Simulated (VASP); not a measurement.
# RuCl2 (C2/m) in VASP: a series of runs

Runs on RuCl2. Level: r2SCAN. Tasks: single point.

Everything below comes from runs of VASP 6.6.1. Logs are shortened: lines on timing, memory, paths and dates and some standing lists are left out, and cuts for length are marked.

### Step 1. The crystal as given

It takes space group C2/m (No. 12, monoclinic). Conventional cell: a = 6.271 Å, b = 3.844 Å, c = 4.422 Å, α = 90.00°, β = 90.04°, γ = 90.00°. Ru (site symmetry 2/m) has 6 Cl at 2.34 to 2.59 Å as nearest neighbours. Cl (site symmetry m) has 3 Ru at 2.34 to 2.59 Å as nearest neighbours.

The cell comes from a database or a generator and needn't be the stable form of this composition.

### Step 2. Single point, r2SCAN, collinear spin, ferromagnetic start

Contents of INCAR:

```
SYSTEM = RuCl2
PREC     = Accurate       ! precision mode
ENCUT    = 520            ! plane-wave cutoff, eV
EDIFF    = 1E-6           ! SCF threshold, eV
ISMEAR   = 0              ! smearing method
SIGMA    = 0.05           ! smearing width, eV
LREAL    = .FALSE.        ! projectors in reciprocal space
LASPH    = .TRUE.         ! aspherical terms in the spheres
NELM     = 80             ! most SCF steps
ALGO     = Normal         ! electronic algorithm
ISIF     = 2              ! what is computed and relaxed
LWAVE    = .FALSE.        ! write WAVECAR
LCHARG   = .TRUE.         ! write CHGCAR
ISPIN    = 2              ! spin polarisation
MAGMOM   = 1 0 0          ! initial moments
LORBIT   = 11             ! projections on sites
LMAXMIX  = 4              ! l up to which the mixer works
METAGGA  = R2SCAN         ! meta-GGA
LMIXTAU  = .TRUE.       
LELF     = .TRUE.         ! ELF
LVHAR    = .TRUE.
```

Contents of KPOINTS:

```
regular mesh
0
G
  6 6 4
  0 0 0
```

Contents of POSCAR:

```
RuCl2
1.0
    3.1354005500     -1.9220629100      0.0000000000
    3.1354005500      1.9220629100      0.0000000000
   -0.0030868400      0.0000000000      4.4215722700
Ru Cl
1 2
Direct
    0.0000000000      0.0000000000      0.0000000000
    0.6879000000      0.6879000000      0.2889000000
    0.3121000000      0.3121000000      0.7111000000
```

Potentials or basis: VASP PAW PBE potentials, release 64 (Ru_pv, Cl).

On the command line:

```sh
$ cat potpaw_PBE.64/Ru_pv/POTCAR potpaw_PBE.64/Cl/POTCAR > POTCAR
$ mpirun -np 1 vasp_std > vasp.out
```

OUTCAR:

```text
SYSTEM = RuCl2
   PREC = Accurate
   ENCUT = 520
   EDIFF = 1E-6
   ISMEAR = 0
   LREAL = .FALSE.
   LASPH = .TRUE.
   NELM = 80
   ISIF = 2
   ISPIN = 2
   LORBIT = 11
   METAGGA = R2SCAN

 ion  position               nearest neighbor table
   1  0.000  0.000  0.000-   2 2.34   3 2.34   2 2.59   2 2.59   3 2.59   3 2.59
   2  0.688  0.688  0.289-   1 2.34   1 2.59   1 2.59
   3  0.312  0.312  0.711-   1 2.34   1 2.59   1 2.59

  LATTYP: Found a base centered monoclinic cell.
 ALAT       =     6.2708011000
 B/A-ratio  =     0.6130198931
 C/A-ratio  =     0.7051050220
 COS(beta)  =    -0.0006981316

  Lattice vectors:

 A1 = (   3.1354005500,  -1.9220629100,   0.0000000000)
 A2 = (   3.1354005500,   1.9220629100,   0.0000000000)
 A3 = (  -0.0030868400,   0.0000000000,   4.4215722700)

Analysis of symmetry for initial positions (statically):
=====================================================================
 Subroutine PRICEL returns:
 Original cell was already a primitive cell.

 Routine SETGRP: Setting up the symmetry group for a
 base centered monoclinic supercell.

 Subroutine GETGRP returns: Found  4 space group operations
 (whereof  4 operations were pure point group operations)
 out of a pool of  4 trial point group operations.

The static configuration has the point symmetry C_2h.

Analysis of symmetry for dynamics (positions and initial velocities):
=====================================================================
 Subroutine PRICEL returns:
 Original cell was already a primitive cell.

 Routine SETGRP: Setting up the symmetry group for a
 base centered monoclinic supercell.

 Subroutine GETGRP returns: Found  4 space group operations
 (whereof  4 operations were pure point group operations)
 out of a pool of  4 trial point group operations.

The dynamic configuration has the point symmetry C_2h.

Analysis of structural, dynamic, and magnetic symmetry:
=====================================================================
 Subroutine PRICEL returns:
 Original cell was already a primitive cell.

 Routine SETGRP: Setting up the symmetry group for a
 base centered monoclinic supercell.

 Subroutine GETGRP returns: Found  4 space group operations
 (whereof  4 operations were pure point group operations)
 out of a pool of  4 trial point group operations.

The overall configuration has the point symmetry C_2h.

 Subroutine INISYM returns: Found  4 space group operations
 (whereof  4 operations are pure point group operations),
 and found     1 'primitive' translations

----------------------------------------------------------------------------------------

                                     Primitive cell

  volume of cell :      53.2927

  direct lattice vectors                    reciprocal lattice vectors
     3.135400550 -1.922062910  0.000000000     0.159469258 -0.260137167  0.000111331
     3.135400550  1.922062910  0.000000000     0.159469258  0.260137167  0.000111331
    -0.003086840  0.000000000  4.421572270     0.000000000  0.000000000  0.226163894

  length of vectors
     3.677643599  3.677643599  4.421573348     0.305125879  0.305125879  0.226163894

  position of ions in fractional coordinates (direct lattice)
     0.000000000  0.000000000  0.000000000
     0.687900000  0.687900000  0.288900000
     0.312100000  0.312100000  0.711100000

  ion indices of the primitive-cell ions
   primitive index   ion index
                 1           1
                 2           2
                 3           3

----------------------------------------------------------------------------------------

 KPOINTS: regular mesh

Automatic generation of k-mesh.
 Grid dimensions read from file:
 generate k-points for:    6    6    4

 Generating k-lattice:

  Cartesian coordinates                     Fractional coordinates (reciprocal lattice)
     0.026578210 -0.043356194  0.000018555     0.166666667  0.000000000  0.000000000
     0.026578210  0.043356194  0.000018555     0.000000000  0.166666667  0.000000000
     0.000000000  0.000000000  0.056540973     0.000000000  0.000000000  0.250000000

  Length of vectors
     0.050854313  0.050854313  0.056540973

  Shift w.r.t. Gamma in fractional coordinates (k-lattice)
     0.000000000  0.000000000  0.000000000

 Subroutine IBZKPT returns following result:
 ===========================================

 Found     47 irreducible k-points:

 Following reciprocal coordinates:
            Coordinates               Weight
  0.000000  0.000000  0.000000      1.000000
  0.166667 -0.000000 -0.000000      4.000000
  0.333333  0.000000 -0.000000      4.000000
  0.500000  0.000000 -0.000000      2.000000
  0.166667  0.166667  0.000000      2.000000
  0.333333  0.166667  0.000000      4.000000
[... 16 lines left out ...]
 -0.333333  0.166667  0.250000      4.000000
 -0.166667  0.166667  0.250000      4.000000
 [... further k-points ...]
   k-points           NKPTS =     47   k-points in BZ     NKDIM =     47   number of bands    NBANDS=     19
   number of dos      NEDOS =    301   number of ions     NIONS =      3
   total plane-waves  NPLWV =  28224
   dimension x,y,z NGX =    28 NGY =   28 NGZ =   36
   dimension x,y,z NGXF=    56 NGYF=   56 NGZF=   72
   ions per type =               1   2
   NGX,Y,Z   is equivalent  to a cutoff of  12.66, 12.66, 13.54 a.u.
   NGXF,Y,Z  is equivalent  to a cutoff of  25.31, 25.31, 27.07 a.u.
 SYSTEM =  RuCl2
   PREC   = accura    normal or accurate (medium, high low for compatibility)
   ISTART =      0    job   : 0-new  1-cont  2-samecut
   ICHARG =      2    charge: 1-file 2-atom 10-const
   ISPIN  =      2    spin polarized calculation?
   LNONCOLLINEAR =      F non collinear calculations
   LSORBIT =      F    spin-orbit coupling
   LASPH  =      T    aspherical Exc in radial PAW
   ENCUT  =  520.0 eV  38.22 Ry    6.18 a.u.   6.84  6.84  8.22*2*pi/ulx,y,z
   NELM   =     80;   NELMIN=  2; NELMDL= -5     # of ELM steps
   EDIFF  = 0.1E-05   stopping-criterion for ELM
   LREAL  =      F    real-space projection
   EDIFFG = 0.1E-04   stopping-criterion for IOM
   NSW    =      0    number of steps for IOM
   IBRION =     -1    ionic relax: 0-MD 1-quasi-New 2-CG
   NFREE  =      0    steps in history (QN), initial steepest desc. (CG)
   ISIF   =      2    stress and relaxation
   ISYM   =      2    0-nonsym 1-usesym 2-fastsym
   POTIM  = 0.5000    time-step for ionic-motion
   TEBEG  =    0.0;   TEEND  =   0.0 temperature during run
   PSTRESS=    0.0 pullay stress
   NELECT =      28.0000    total number of electrons
   NUPDOWN=      -1.0000    fix difference up-down
   EMIN   =  10.00;   EMAX   =-10.00  energy-range for DOS
   EFERMI =   0.00;   METHOD = LEGACY
   ISMEAR =     0;   SIGMA  =   0.05  broadening in eV -4-tet -1-fermi 0-gaus
   EFERMI_NEDOS =   21; number of points for ismear=-14 and -15
   IALGO  =     38    algorithm
   IMIX   =      4    mixing-type and parameters
     AMIX     =   0.40;   BMIX     =  1.00
     AMIX_MAG =   1.60;   BMIX_MAG =  1.00
  volume/ion in A,a.u.               =      17.76       119.88
  Fermi-wavevector in a.u.,A,eV,Ry     =   1.321007  2.496341 23.742969  1.745059
  Thomas-Fermi vector in A             =   2.450792
   LORBIT       =     11    0 simple, 1 ext, 2 COOP (PROOUT), +10 PAW based schemes
   METAGGA = R2SCAN    functional components
   LHFCALC =     F    Hartree Fock is set to
   AEXX    =    0.0000 exact exchange contribution
   IVDW    =     0    specifies the selected vdW correction
   LEPSILON=     F    determine dielectric tensor
   LRPA    =     F    only Hartree local field effects (RPA)
 spin polarized calculation
 Gauss-broadening in eV      SIGMA  =   0.05
  energy-cutoff  :      520.00
  volume of cell :       53.29
 maximum number of plane-waves:      1450
   NGX = 13   NGY = 13   NGZ = 17

 number of electron      27.9999994 magnetization      -0.0000029

 number of electron      27.9999994 magnetization       0.0000001

 Free energy of the ion-electron system (eV)
  ---------------------------------------------------
  ext. energy  EPLUGINS =         0.00000000
  ---------------------------------------------------
  free energy    TOTEN  =       -38.16723503 eV

  energy without entropy =      -38.16723503  energy(sigma->0) =      -38.16723503

 E-fermi :   6.5449     XC(G=0): -11.5061

 val. band max:        6.2638133144   @ k =   0.1667  -0.0000   0.5000
 cond. band min:       7.2234507764   @ k =   0.0000   0.0000   0.0000
 fundamental gap:      0.9596374619
 Fermi energy:         6.5448720609

 spin component 1

 k-point     1 :       0.0000    0.0000    0.0000
  band No.  band energies     occupation
      1     -36.9427      1.00000
      2     -36.8913      1.00000
      3     -36.7983      1.00000
      4     -11.8888      1.00000
      5      -9.5580      1.00000
      6      -0.6041      1.00000
[... 11 lines left out ...]
     18      11.2739      0.00000
     19      14.2919      0.00000
[... 489 lines left out ...]
      3     -36.7972      1.00000
      4     -11.1923      1.00000
      5     -10.1257      1.00000
      6      -0.4080      1.00000
[... 11 lines left out ...]
     18      13.8238      0.00000
     19      14.6769      0.00000

 [... further k-points ...]

 spin component 2

 k-point     1 :       0.0000    0.0000    0.0000
  band No.  band energies     occupation
      1     -36.9427      1.00000
      2     -36.8913      1.00000
      3     -36.7984      1.00000
      4     -11.8888      1.00000
      5      -9.5580      1.00000
      6      -0.6041      1.00000
[... 11 lines left out ...]
     18      11.2739      0.00000
     19      14.2919      0.00000
[... 489 lines left out ...]
      3     -36.7973      1.00000
      4     -11.1923      1.00000
      5     -10.1257      1.00000
      6      -0.4080      1.00000
[... 11 lines left out ...]
     18      13.8238      0.00000
     19      14.6769      0.00000

 [... further k-points ...]

------------------------ aborting loop because EDIFF is reached ----------------------------------------

  FORCE on cell =-STRESS in cart. coord.  units (eV):
  Direction    XX          YY          ZZ          XY          YZ          ZX
  --------------------------------------------------------------------------------------
  -------------------------------------------------------------------------------------
  Total        0.4316680     -2.7787405      1.5681786      0.0000000      0.0000000     -2.2132805
  in kB       12.9775616    -83.5393744     47.1453395      0.0000000      0.0000000    -66.5395225
  external PRESSURE =      -7.8054911 kB  Pullay stress =       0.0000000 kB

 VOLUME and BASIS-vectors are now :
 -----------------------------------------------------------------------------
  energy-cutoff  :      520.00
  volume of cell :       53.29
      direct lattice vectors                 reciprocal lattice vectors
     3.135400550 -1.922062910  0.000000000     0.159469258 -0.260137167  0.000111331
     3.135400550  1.922062910  0.000000000     0.159469258  0.260137167  0.000111331
    -0.003086840  0.000000000  4.421572270     0.000000000  0.000000000  0.226163894

 POSITION                                       TOTAL-FORCE (eV/Angst)
 -----------------------------------------------------------------------------------
      0.00000      0.00000      0.00000        -0.000000      0.000000      0.000000
      4.31279      0.00000      1.27739        -1.390418     -0.000000     -2.137785
      1.95492      0.00000      3.14418         1.390418     -0.000000      2.137785
 -----------------------------------------------------------------------------------
    total drift:                               -0.000000      0.000000      0.000000

  FREE ENERGIE OF THE ION-ELECTRON SYSTEM (eV)
  ---------------------------------------------------
  free  energy   TOTEN  =       -38.1672350330 eV

  energy  without entropy=      -38.1672350330  energy(sigma->0) =      -38.16723503

 total charge

# of ion       s       p       d       tot
------------------------------------------
    1        0.215   6.145   6.030  12.390
    2        1.618   3.496   0.000   5.114
    3        1.618   3.496   0.000   5.114
--------------------------------------------------
tot          3.450  13.137   6.030  22.618

 magnetization (x)

# of ion       s       p       d       tot
------------------------------------------
    1       -0.000   0.000  -0.000  -0.000
    2        0.000   0.000   0.000   0.000
    3        0.000   0.000   0.000   0.000
--------------------------------------------------
tot         -0.000   0.000  -0.000  -0.000
```

It took 4.5 min on 1 thread of Intel Xeon Platinum 8375C at 2.90GHz (Ice Lake), shared host; peak memory 0.24 GiB.

What came out:

```
Free energy                                           : -38.1672 eV
Pressure                                              : -0.8 GPa
Largest force                                         : 2.550 eV/Å
Band gap on the k mesh                                : 0.96 eV, indirect (least direct gap 1.00 eV)
Net moment                                            : 0.00 μB per cell
Valence electrons inside the program's atomic spheres : Ru 12.39; Cl 5.11
```

Forces in eV/Å, atoms in the order of the input:
```
Ru   0.000  0.000  0.000
Cl  -1.390  0.000 -2.138
Cl   1.390  0.000  2.138
```

Levels at points of the mesh, in eV from the valence-band top:
Spin up:
```
           k point  band 11  band 12  band 13  band 14  band 15  band 16  band 17  band 18
(0.00, 0.00, 0.00)    -1.96    -0.91    -0.87    -0.12     0.96     1.64     4.89     5.01
(0.50, 0.00, 0.00)    -3.98    -1.06    -0.39    -0.23     1.69     2.57     7.45     7.68
(0.50, 0.50, 0.00)    -3.96    -1.44    -0.37    -0.29     2.15     2.17     6.91     7.12
(0.00, 0.00, 0.50)    -3.77    -1.08    -0.99    -0.22     2.20     2.55     6.43     7.52
(0.50, 0.00, 0.50)    -2.37    -0.76    -0.37    -0.20     1.43     2.15     5.65     6.82
(0.50, 0.50, 0.50)    -3.19    -0.71    -0.36    -0.18     1.25     2.37     6.44     7.21
```
Spin down:
| k point | band 12 | band 13 | band 14 | band 15 | band 16 | band 17 |
| --- | --- | --- | --- | --- | --- | --- |
| (0.00, 0.00, 0.00) | -0.91 | -0.87 | -0.12 | 0.96 | 1.64 | 4.89 |
| (0.50, 0.00, 0.00) | -1.06 | -0.39 | -0.23 | 1.69 | 2.57 | 7.45 |
| (0.50, 0.50, 0.00) | -1.44 | -0.37 | -0.29 | 2.15 | 2.17 | 6.91 |
| (0.00, 0.00, 0.50) | -1.08 | -0.99 | -0.22 | 2.20 | 2.55 | 6.43 |
| (0.50, 0.00, 0.50) | -0.76 | -0.37 | -0.20 | 1.43 | 2.15 | 5.65 |
| (0.50, 0.50, 0.50) | -0.71 | -0.36 | -0.18 | 1.25 | 2.37 | 6.44 |

Caveat: the PAW data sets were made with another functional, which shifts forces and pressure a little. A k mesh can miss the band edges.

### Step 3. Single point, r2SCAN, collinear spin, antiferromagnetic start

Contents of INCAR:

```
  ALGO = Normal
  EDIFF = 1E-7
  ENCUT = 520
  ISIF = 2
  ISMEAR = 0
  ISPIN = 2
  LASPH = True
  LCHARG = False
  LMAXMIX = 4
  LMIXTAU = True
  LORBIT = 11
  LREAL = False
  LWAVE = False
  MAGMOM = 1 -1 0 0 0 0
  METAGGA = R2SCAN
  NBANDS = 41
  NELM = 80
  PREC = Accurate
  SIGMA = 0.05
```

Contents of KPOINTS:

```
k-points
0
Gamma
  6 6 2
```

Contents of POSCAR:

```
RuCl2
1.0
    3.1354005500     -1.9220629100      0.0000000000
    3.1354005500      1.9220629100      0.0000000000
   -0.0061736800      0.0000000000      8.8431445400
Ru Cl
2 4
Direct
    0.0000000000      0.0000000000      0.0000000000
    0.0000000000      0.0000000000      0.5000000000
    0.6879000000      0.6879000000      0.1444500000
    0.6879000000      0.6879000000      0.6444500000
    0.3121000000      0.3121000000      0.3555500000
    0.3121000000      0.3121000000      0.8555500000
```

Potentials or basis: VASP PAW PBE potentials, release 64 (Ru_pv, Cl).

On the command line:

```sh
$ cat potpaw_PBE.64/Ru_pv/POTCAR potpaw_PBE.64/Cl/POTCAR > POTCAR
$ mpirun -np 1 vasp_std > vasp.out
```

It took 12 min on 1 thread of Intel Xeon Platinum 8375C at 2.90GHz (Ice Lake), shared host; peak memory 0.38 GiB.

It converged, with:

```yaml
Free_energy: -76.3346 eV
Pressure: -0.8 GPa
Largest_force: 2.550 eV/Å
Band_gap_on_the_k_mesh: 0.96 eV
Net_moment: 0.00 μB per cell
Valence_electrons_inside_the_program's_atomic_spheres: Ru 12.39; Cl 5.11
```

Forces in eV/Å, atoms in the order of the input:
```
Ru   0.000  0.000  0.000
Ru   0.000  0.000  0.000
Cl  -1.390  0.000 -2.137
Cl  -1.390  0.000 -2.137
Cl   1.390  0.000  2.137
Cl   1.390  0.000  2.137
```

Stress tensor (GPa, compression positive):
```
 1.30  0.00 -6.65
 0.00 -8.36  0.00
-6.65  0.00  4.72
```

Levels at points of the mesh, in eV from the valence-band top:
Spin up:
| k point | band 26 | band 27 | band 28 | band 29 | band 30 | band 31 |
| --- | --- | --- | --- | --- | --- | --- |
| (0.00, 0.00, 0.00) | -0.87 | -0.22 | -0.12 | 0.96 | 1.64 | 2.20 |
| (0.50, 0.00, 0.00) | -0.37 | -0.23 | -0.20 | 1.43 | 1.69 | 2.15 |
| (0.50, 0.50, 0.00) | -0.36 | -0.29 | -0.18 | 1.25 | 2.15 | 2.17 |
| (0.00, 0.00, 0.50) | -0.92 | -0.19 | -0.19 | 1.61 | 1.61 | 2.07 |
| (0.50, 0.00, 0.50) | -0.38 | -0.21 | -0.21 | 1.69 | 1.69 | 2.24 |
| (0.50, 0.50, 0.50) | -0.37 | -0.23 | -0.23 | 1.68 | 1.68 | 2.32 |
Spin down:
| k point | band 26 | band 27 | band 28 | band 29 | band 30 | band 31 |
| --- | --- | --- | --- | --- | --- | --- |
| (0.00, 0.00, 0.00) | -0.87 | -0.22 | -0.12 | 0.96 | 1.64 | 2.20 |
| (0.50, 0.00, 0.00) | -0.37 | -0.23 | -0.20 | 1.43 | 1.69 | 2.15 |
| (0.50, 0.50, 0.00) | -0.36 | -0.29 | -0.18 | 1.25 | 2.15 | 2.17 |
| (0.00, 0.00, 0.50) | -0.92 | -0.19 | -0.19 | 1.61 | 1.61 | 2.07 |
| (0.50, 0.00, 0.50) | -0.38 | -0.21 | -0.21 | 1.69 | 1.69 | 2.24 |
| (0.50, 0.50, 0.50) | -0.37 | -0.23 | -0.23 | 1.68 | 1.68 | 2.32 |

Caveat: the PAW data sets were made with another functional, which shifts forces and pressure a little. r2SCAN opens gaps a little over a GGA but as a rule still falls short of measured ones.

(Continued in part 2 of 2.)
